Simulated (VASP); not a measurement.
Here is the system:

```yaml
crystal:
  lattice:
    - [6.27474, 0.00000, -0.00027]
    - [0.00000, 3.83330, 0.00000]
    - [-0.00553, 0.00000, 6.65331]
  atoms:
    - { symbol: Mg, position: [0.50029, 0.00000, 0.66642] }
    - { symbol: Zn, position: [0.49947, 0.50000, 0.16700] }
    - { symbol: Zn, position: [0.99962, 0.50000, 0.83657] }
    - { symbol: Zn, position: [0.99894, 0.00000, 0.32979] }
    - { symbol: S, position: [0.11184, 0.00000, 0.66538] }
    - { symbol: S, position: [0.12708, 0.50000, 0.16737] }
    - { symbol: S, position: [0.63096, 0.50000, 0.84421] }
    - { symbol: S, position: [0.62789, 0.00000, 0.32318] }
```

Computed with PBEsol GGA, VASP's PBE PAW potentials (set 64) (plane waves; VASP). Settings: 400 eV cut-off, 4×7×4 Γ-centred mesh, tetrahedra with Blöchl corrections, potentials Mg Zn S.

The cores are frozen, which limits the accuracy of field gradients.

### Question
Give the principal components of the electric field gradient (V/Å²) and the asymmetry η at each nucleus.

### Answer

| atom | Vxx | Vyy | Vzz | η |
|---|---|---|---|---|
| Mg1 | -1.9 | -0.6 | 2.5 | 0.55 |
| Zn2 | -4.6 | -1.5 | 6.1 | 0.50 |
| Zn3 | 2.0 | 1.7 | -3.6 | 0.07 |
| Zn4 | 1.8 | 1.3 | -3.1 | 0.16 |
| S5 | 22.8 | 20.5 | -43.3 | 0.05 |
| S6 | 0.5 | 0.2 | -0.7 | 0.45 |
| S7 | 43.0 | 4.4 | -47.5 | 0.81 |
| S8 | 22.9 | 22.9 | -45.8 | 0.00 |

The structure comes from a computed database's MgZn3S4 entry (Pm); how it stands against other phases isn't given here. It was relaxed first.
